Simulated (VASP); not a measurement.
These are r2SCAN meta-GGA with spin-orbit coupling, VASP's PBE PAW potentials (set 64) (plane waves; VASP 6.6.1) values and carry that method's errors.

Input for VASP

**KPOINTS**
```
Automatic mesh
0
Gamma
13 13 13
0 0 0
```

**KPOINTS_OPT**
```
k-points along high-symmetry lines
8
Line-mode
Reciprocal
  0.000000   0.000000   0.000000 ! GAMMA
  0.500000   0.000000   0.500000 ! X

  0.500000   0.000000   0.500000 ! X
  0.625000   0.250000   0.625000 ! U

  0.375000   0.375000   0.750000 ! K
  0.000000   0.000000   0.000000 ! GAMMA

  0.000000   0.000000   0.000000 ! GAMMA
  0.500000   0.500000   0.500000 ! L

  0.500000   0.500000   0.500000 ! L
  0.500000   0.250000   0.750000 ! W

  0.500000   0.250000   0.750000 ! W
  0.500000   0.000000   0.500000 ! X
```

POSCAR:
```
Nb
4.2084350
  0.0000000000   0.4999999529   0.4999999529
  0.4999999529   0.0000000000   0.4999999529
  0.4999999529   0.4999999529   0.0000000000
Nb
1
direct
  0.0000000000   0.0000000000   0.0000000000
```

**INCAR**
```
SIGMA=0.05   # width (eV)
EDIFF=1E-6   # SCF stop (eV)
LREAL=.FALSE.   # projection in real space or not
GGA_COMPAT=.FALSE.
ENCUT=400
ALGO=Normal   # blocked Davidson
LMAXMIX=4
LASPH=.TRUE.   # aspherical one-centre terms
LMIXTAU=.TRUE.
SYSTEM=Nb
LWAVE=.FALSE.
LCHARG=.FALSE.
MAGMOM=0 0 0
ISMEAR=0   # Gaussian
NELM=100   # most electronic steps
LSORBIT=.TRUE.
PREC=Accurate
METAGGA=R2SCAN
```

POTCAR, in this order: Nb_sv (PBE.64 set). Program: vasp_ncl.

Question: What will the output report for the number of irreducible k-points (NKPTS), number of bands (NBANDS), largest plane-wave count, number of space-group operations, FFT grid (NGX, NGY, NGZ)?

Answer: 
```yaml
number of irreducible k-points (NKPTS): 84
number of bands (NBANDS): 20
largest_plane_wave_count: 696
number_of_space_group_operations: 48
FFT grid (NGX, NGY, NGZ): 20 × 20 × 20
```

The structure comes from a measured Nb entry (Fm-3m) of the Crystallography Open Database, whose conditions weren't checked. It was relaxed first. This cell is face-centred cubic, whereas bulk niobium is body-centred cubic at ambient conditions.
